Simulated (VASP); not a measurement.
Energy against volume of PbI2 (1T layered). All values below come from PBE GGA with D3 dispersion (zero damping), VASP's PBE PAW potentials (set 64) (plane waves; VASP). Settings: 520 eV cut-off, 6×6×3 Γ-centred mesh, Gaussian smearing of 0.050 eV, potentials Pb_d I.

Shape and ions are relaxed at each volume.

| V (Å³/atom) | E (eV/atom) |
|---|---|
| 40.251 | -3.06630 |
| 41.536 | -3.07362 |
| 42.821 | -3.07658 |
| 44.105 | -3.07604 |

Problem. Fit these four points and predict the energy of the run at 45.390 Å³/atom.

Solution. A cubic in V^(−2/3), the third-order Birch-Murnaghan form, passes through the four points with V0 = 43.23 Å³/atom and B0 = 14 GPa, and gives -3.0727 eV/atom there. The run gave -3.0729 eV/atom, -0.2 meV/atom from the fit; all five points give B0 = 13 GPa.

The compound is PbI2 in the 1T layered structure. It was relaxed first.
